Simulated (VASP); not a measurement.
All values below come from PBEsol GGA, VASP's PBE PAW potentials (set 64) (plane waves; VASP).

A VASP calculation is set up with these files.

INCAR:
```
SYSTEM = CrSb
PREC = Accurate; ENCUT = 400; LREAL = .FALSE.
LASPH = .TRUE.
EDIFF = 1E-6; NELM = 100; ALGO = Normal
LMAXMIX = 4
ISMEAR = 1; SIGMA = 0.1
GGA = PS
IBRION = 2; NSW = 60; ISIF = 3
EDIFFG = -0.01
LWAVE = .FALSE.; LCHARG = .FALSE.
```

File KPOINTS:
```
Regular mesh
0
Gamma
  10 10 10
```

File POSCAR:
```
CrSb
1
    3.1695120031    -0.0000000000     0.0000000000
    0.0000000000     3.1695120031    -0.0000000000
    0.0000000000     0.0000000000     3.1695120031
Cr Sb
1 1
Direct
  0.0000000000   0.0000000000   0.0000000000
  0.5000000000   0.5000000000   0.5000000000
```

POTCAR, in this order: Cr_pv Sb (PBE.64 set). Program: vasp_std.

Output

OSZICAR:
```
       N       E                     dE             d eps       ncg     rms          rms(c)
DAV:   1     0.876588518827E+02    0.87659E+02   -0.76691E+03  1464   0.110E+03
DAV:   2    -0.115490775431E+02   -0.99208E+02   -0.95879E+02  1388   0.301E+02
DAV:   3    -0.154722569965E+02   -0.39232E+01   -0.36860E+01  1684   0.615E+01
DAV:   4    -0.155650901796E+02   -0.92833E-01   -0.92440E-01  1640   0.821E+00
DAV:   5    -0.155674690350E+02   -0.23789E-02   -0.23783E-02  1740   0.126E+00    0.131E+01
DAV:   6    -0.167184226511E+02   -0.11510E+01   -0.29873E+01  1500   0.675E+01    0.143E+01
DAV:   7    -0.139202190099E+02    0.27982E+01   -0.12010E+01  1472   0.450E+01    0.356E+00
DAV:   8    -0.139046429879E+02    0.15576E-01   -0.33619E-01  1388   0.494E+00    0.688E-01
DAV:   9    -0.138995680884E+02    0.50749E-02   -0.12468E-02  1708   0.116E+00    0.283E-01
DAV:  10    -0.138988089125E+02    0.75918E-03   -0.13035E-03  1564   0.396E-01    0.989E-02
DAV:  11    -0.138987708386E+02    0.38074E-04   -0.11304E-04  1660   0.114E-01    0.435E-02
DAV:  12    -0.138987691652E+02    0.16734E-05   -0.13302E-05  1852   0.277E-02    0.505E-03
DAV:  13    -0.138987686716E+02    0.49361E-06   -0.23834E-07   756   0.592E-03
   1 F= -.13898769E+02 E0= -.13898565E+02  d E =-.138988E+02
       N       E                     dE             d eps       ncg     rms          rms(c)
DAV:   1    -0.139223991192E+02   -0.23630E-01   -0.33946E-01  1420   0.936E+00    0.140E+00
DAV:   2    -0.139359352780E+02   -0.13536E-01   -0.37375E-01  1496   0.815E+00    0.148E+00
DAV:   3    -0.138991829937E+02    0.36752E-01   -0.12223E-01  1488   0.469E+00    0.185E-01
DAV:   4    -0.138987091362E+02    0.47386E-03   -0.35703E-03  1368   0.483E-01    0.703E-02
DAV:   5    -0.138986913563E+02    0.17780E-04   -0.53218E-05  1536   0.812E-02    0.517E-02
DAV:   6    -0.138986855433E+02    0.58129E-05   -0.13318E-05  1664   0.365E-02    0.105E-02
DAV:   7    -0.138986852358E+02    0.30748E-06   -0.49603E-07   792   0.897E-03
   2 F= -.13898685E+02 E0= -.13898438E+02  d E =0.834358E-04
       N       E                     dE             d eps       ncg     rms          rms(c)
DAV:   1    -0.139058931272E+02   -0.72076E-02   -0.97442E-02  1420   0.504E+00    0.755E-01
DAV:   2    -0.139104423954E+02   -0.45493E-02   -0.11296E-01  1508   0.447E+00    0.818E-01
DAV:   3    -0.138991553936E+02    0.11287E-01   -0.36692E-02  1504   0.254E+00    0.918E-02
DAV:   4    -0.138990315381E+02    0.12386E-03   -0.11160E-03  1396   0.230E-01    0.433E-02
DAV:   5    -0.138990132817E+02    0.18256E-04   -0.38964E-05  1516   0.775E-02    0.263E-02
DAV:   6    -0.138990109515E+02    0.23302E-05   -0.44396E-06  1520   0.205E-02    0.510E-03
DAV:   7    -0.138990106706E+02    0.28091E-06   -0.11159E-06   928   0.126E-02
   3 F= -.13899011E+02 E0= -.13898787E+02  d E =-.241999E-03
```

**OUTCAR**
```
------------------------ aborting loop because EDIFF is reached ----------------------------------------
  FORCE on cell =-STRESS in cart. coord.  units (eV):
  Direction    XX          YY          ZZ          XY          YZ          ZX
  --------------------------------------------------------------------------------------
  Total        0.0003056      0.0003056      0.0003056      0.0000000     -0.0000000      0.0000000
  in kB        0.0154396      0.0154396      0.0154396      0.0000000     -0.0000000      0.0000000
  external PRESSURE =       0.0154396 kB  Pullay stress =       0.0000000 kB
  volume of cell :       31.71
      direct lattice vectors                 reciprocal lattice vectors
     3.165243475 -0.000000000  0.000000000     0.315931462 -0.000000000 -0.000000000
     0.000000000  3.165243475  0.000000000     0.000000000  0.315931462 -0.000000000
     0.000000000  0.000000000  3.165243475    -0.000000000 -0.000000000  0.315931462
 POSITION                                       TOTAL-FORCE (eV/Angst)
 -----------------------------------------------------------------------------------
      0.00000      0.00000      0.00000        -0.000000     -0.000000      0.000000
      1.58262      1.58262      1.58262         0.000000      0.000000      0.000000
 -----------------------------------------------------------------------------------
    total drift:                               -0.000000      0.000000      0.000000
  FREE ENERGIE OF THE ION-ELECTRON SYSTEM (eV)
  ---------------------------------------------------
  free  energy   TOTEN  =       -13.8990106706 eV

  energy  without entropy=      -13.8983385991  energy(sigma->0) =      -13.89878665

 reached required accuracy - stopping structural energy minimisation
```
(Selected blocks of OUTCAR.)

CONTCAR:
```
CrSb
   1.00000000000000
     3.1652434746158957   -0.0000000000000000    0.0000000000000000
     0.0000000000000000    3.1652434746158957    0.0000000000000000
     0.0000000000000000    0.0000000000000000    3.1652434746158957
  Cr              Sb
     1     1
Direct
     0.0000000000000000    0.0000000000000000    0.0000000000000000
     0.5000000000000000    0.5000000000000000    0.5000000000000000
```

### OUTCAR
```
 val. band max:       11.7524515591   @ k =   0.5000   0.4000   0.2000

 cond. band min:      11.7594691336   @ k =   0.4000   0.4000   0.2000


 Fermi energy:        11.7584364779

 k-point     1 :       0.0000    0.0000    0.0000
  band No.  band energies     occupation
      1     -30.7447      2.00000
      2     -30.7447      2.00000
      3     -30.7447      2.00000
      4      -1.8542      2.00000
      5       9.8649      2.00000
      6       9.8649      2.00000
      7      12.2061     -0.00000
      8      12.2061     -0.00000
      9      12.2061     -0.00000
     10      13.1141     -0.00000
     11      13.1141     -0.00000
     12      13.1141     -0.00000

 k-point     2 :       0.1000    0.0000    0.0000
  band No.  band energies     occupation
      1     -30.7505      2.00000
      2     -30.7440      2.00000
      3     -30.7440      2.00000
      4      -1.7012      2.00000
      5       9.5106      2.00000
      6       9.9032      2.00000
      7      11.7473      1.18759
      8      11.7473      1.18759
      9      12.2065     -0.00000
     10      12.6124     -0.00000
     11      13.7314     -0.00000
     12      13.7314     -0.00000

 k-point     3 :       0.2000    0.0000    0.0000
  band No.  band energies     occupation
      1     -30.7661      2.00000
      2     -30.7423      2.00000
      3     -30.7423      2.00000
      4      -1.2505      2.00000
      5       8.2375      2.00000
      6      10.0063      2.00000
      7      11.1580      2.00000
      8      11.1580      2.00000
      9      12.2076     -0.00000
     10      12.2740     -0.00000
     11      14.7983      0.00000
     12      14.7983      0.00000

 k-point     4 :       0.3000    0.0000    0.0000
  band No.  band energies     occupation
      1     -30.7859      2.00000
      2     -30.7401      2.00000
      3     -30.7401      2.00000
      4      -0.5377      2.00000
      5       6.4710      2.00000
      6      10.1413      2.00000
...
```

Unless said otherwise, spin-orbit coupling is left out, though it shifts the bands of the heavy elements here.

The structure was generated: CrSb was put into the CsCl type type (Pm-3m), which need not be its known phase. This run relaxes it. Symmetry was kept, so distortions that lower it aren't found. The start is the result of an earlier pass. The run is not spin-polarised, so no magnetic state was tried. The electron count is odd and the run is not spin-polarised, which forces a metal.
